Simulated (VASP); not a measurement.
Computed with rev-vdW-DF2, VASP's PBE PAW potentials (set 64) (plane waves; VASP).

VASP ran on this input.

**INCAR**
```
SIGMA = 0.05   ! width (eV)
ALGO = Normal   ! blocked Davidson
GGA = MK
PARAM1 = 0.1234568
PREC = Accurate
ZAB_VDW = -1.8867
ISMEAR = 0   ! Gaussian
LCHARG = .False.
AGGAC = 0.0
EDIFFG = -0.02   ! ionic stop
LUSE_VDW = .True.
EDIFF = 1E-6
NELM = 100   ! most electronic steps
LREAL = .False.   ! projection in real space or not
NSW = 60
LWAVE = .False.
SYSTEM = KMgF3
LASPH = .True.   ! aspherical one-centre terms
IBRION = 2   ! conjugate gradients
ENCUT = 520
ISIF = 3   ! ions, shape and volume
PARAM2 = 0.7114
```

File KPOINTS:
```
Automatic mesh
0
Gamma
5 5 5
0 0 0
```

POSCAR:
```
KMgF3
1
    3.9900000000     0.0000000000     0.0000000000
    0.0000000000     3.9900000000     0.0000000000
    0.0000000000     0.0000000000     3.9900000000
K Mg F
1 1 3
Direct
  0.0000000000   0.0000000000   0.0000000000
  0.5000000000   0.5000000000   0.5000000000
  0.5000000000   0.0000000000   0.5000000000
  0.0000000000   0.5000000000   0.5000000000
  0.5000000000   0.5000000000   0.0000000000
```

POTCAR, in this order: K_sv Mg F (PBE.64 set). Program: vasp_std.

The resulting files:

File OSZICAR:
```
       N       E                     dE             d eps       ncg     rms          rms(c)
DAV:   1     0.251845059975E+03    0.25185E+03   -0.17965E+04   400   0.157E+03
DAV:   2    -0.834842005728E+01   -0.26019E+03   -0.25455E+03   520   0.391E+02
DAV:   3    -0.186265940195E+02   -0.10278E+02   -0.10254E+02   476   0.768E+01
DAV:   4    -0.190456297027E+02   -0.41904E+00   -0.41804E+00   704   0.118E+01
DAV:   5    -0.190468886826E+02   -0.12590E-02   -0.12590E-02   468   0.650E-01    0.896E+00
DAV:   6    -0.168599320638E+02    0.21870E+01   -0.94278E+00   440   0.228E+01    0.402E+00
DAV:   7    -0.168400971893E+02    0.19835E-01   -0.24943E-01   540   0.342E+00    0.254E+00
DAV:   8    -0.168273014097E+02    0.12796E-01   -0.68514E-02   456   0.285E+00    0.288E-01
DAV:   9    -0.168268407698E+02    0.46064E-03   -0.14815E-02   532   0.866E-01    0.122E-01
DAV:  10    -0.168269860305E+02   -0.14526E-03   -0.10077E-03   504   0.240E-01    0.701E-02
DAV:  11    -0.168270183339E+02   -0.32303E-04   -0.24049E-04   464   0.123E-01    0.220E-02
DAV:  12    -0.168270090567E+02    0.92772E-05   -0.53629E-05   460   0.511E-02    0.216E-03
DAV:  13    -0.168270091476E+02   -0.90965E-07   -0.67877E-07   328   0.700E-03
   1 F= -.16827009E+02 E0= -.16827009E+02  d E =-.168270E+02
       N       E                     dE             d eps       ncg     rms          rms(c)
DAV:   1    -0.168466653489E+02   -0.19656E-01   -0.36763E-01   428   0.572E+00    0.107E+00
DAV:   2    -0.168292014664E+02    0.17464E-01   -0.82649E-02   428   0.228E+00    0.199E-01
DAV:   3    -0.168282911429E+02    0.91032E-03   -0.16773E-03   588   0.354E-01    0.125E-01
DAV:   4    -0.168281080790E+02    0.18306E-03   -0.62294E-04   688   0.150E-01    0.101E-01
DAV:   5    -0.168281207687E+02   -0.12690E-04   -0.75229E-05   624   0.602E-02    0.166E-02
DAV:   6    -0.168281164648E+02    0.43039E-05   -0.26362E-05   612   0.410E-02    0.753E-03
DAV:   7    -0.168281160719E+02    0.39286E-06   -0.21250E-06   420   0.837E-03
   2 F= -.16828116E+02 E0= -.16828116E+02  d E =-.110692E-02
```

**OUTCAR**
```
------------------------ aborting loop because EDIFF is reached ----------------------------------------
  FORCE on cell =-STRESS in cart. coord.  units (eV):
  Direction    XX          YY          ZZ          XY          YZ          ZX
  --------------------------------------------------------------------------------------
  Total        0.0265568      0.0265568      0.0265568      0.0000000      0.0000000     -0.0000000
  in kB        0.6647338      0.6647338      0.6647338      0.0000000      0.0000000     -0.0000000
  external PRESSURE =       0.6647338 kB  Pullay stress =       0.0000000 kB
  volume of cell :       64.01
      direct lattice vectors                 reciprocal lattice vectors
     4.000177739 -0.000000000  0.000000000     0.249988892  0.000000000 -0.000000000
    -0.000000000  4.000177739 -0.000000000     0.000000000  0.249988892  0.000000000
     0.000000000 -0.000000000  4.000177739    -0.000000000  0.000000000  0.249988892
 POSITION                                       TOTAL-FORCE (eV/Angst)
 -----------------------------------------------------------------------------------
      0.00000      0.00000      0.00000         0.000000      0.000000      0.000000
      2.00009      2.00009      2.00009         0.000000      0.000000      0.000000
      2.00009     -0.00000      2.00009         0.000000     -0.000000      0.000000
      0.00000      2.00009      2.00009        -0.000000     -0.000000      0.000000
      2.00009      2.00009      0.00000         0.000000      0.000000      0.000000
 -----------------------------------------------------------------------------------
    total drift:                                0.000000      0.000000     -0.000000
  FREE ENERGIE OF THE ION-ELECTRON SYSTEM (eV)
  ---------------------------------------------------
  free  energy   TOTEN  =       -16.8281160719 eV

  energy  without entropy=      -16.8281160719  energy(sigma->0) =      -16.82811607

 reached required accuracy - stopping structural energy minimisation
```
(Selected blocks of OUTCAR.)

**CONTCAR**
```
KMgF3
   1.00000000000000
     4.0001777389011917   -0.0000000000000000    0.0000000000000000
    -0.0000000000000000    4.0001777389011917   -0.0000000000000000
     0.0000000000000000   -0.0000000000000000    4.0001777389011917
  K               Mg              F
     1     1     3
Direct
     0.0000000000000000    0.0000000000000000    0.0000000000000000
     0.5000000000000000    0.5000000000000000    0.5000000000000000
     0.5000000000000000    0.0000000000000000    0.5000000000000000
     0.0000000000000000    0.5000000000000000    0.5000000000000000
     0.5000000000000000    0.5000000000000000    0.0000000000000000
```

OUTCAR:
```
 val. band max:       -1.9031460625   @ k =   0.4000   0.4000   0.4000

 cond. band min:       5.3677600176   @ k =   0.0000   0.0000   0.0000


 Fermi energy:        -1.6489055630

 k-point     1 :       0.0000    0.0000    0.0000
  band No.  band energies     occupation
      1     -27.3558      2.00000
      2     -21.7861      2.00000
      3     -21.1370      2.00000
      4     -21.1370      2.00000
      5     -10.9174      2.00000
      6     -10.9174      2.00000
      7     -10.9174      2.00000
      8      -4.2371      2.00000
      9      -4.2371      2.00000
     10      -4.2371      2.00000
     11      -2.4593      2.00000
     12      -2.4593      2.00000
     13      -2.4593      2.00000
     14      -2.1622      2.00000
     15      -2.1622      2.00000
     16      -2.1622      2.00000
     17       5.3678      0.00000
     18       8.1614      0.00000
     19       8.1614      0.00000
     20      10.3693      0.00000

 k-point     2 :       0.2000    0.0000    0.0000
  band No.  band energies     occupation
      1     -27.3463      2.00000
      2     -21.7439      2.00000
      3     -21.1887      2.00000
      4     -21.1332      2.00000
      5     -10.9126      2.00000
      6     -10.8986      2.00000
      7     -10.8986      2.00000
      8      -4.2021      2.00000
      9      -4.1930      2.00000
     10      -4.1930      2.00000
     11      -2.5460      2.00000
     12      -2.5362      2.00000
     13      -2.5362      2.00000
     14      -2.5150      2.00000
     15      -2.2344      2.00000
     16      -2.2344      2.00000
     17       6.0406      0.00000
     18       8.5015      0.00000
     19       8.5533      0.00000
     20      10.5569      0.00000

 k-point     3 :       0.4000    0.0000    0.0000
  band No.  band energies     occupation
      1     -27.3309      2.00000
      2     -21.6529      2.00000
      3     -21.2948      2.00000
      4     -21.1285      2.00000
      5     -10.9049      2.00000
...
```

The compound is KMgF3 in the cubic perovskite structure. This run relaxes it. Symmetry was kept, so distortions that lower it aren't found. The start is an ideal cubic cell with a = 3.99 Å.
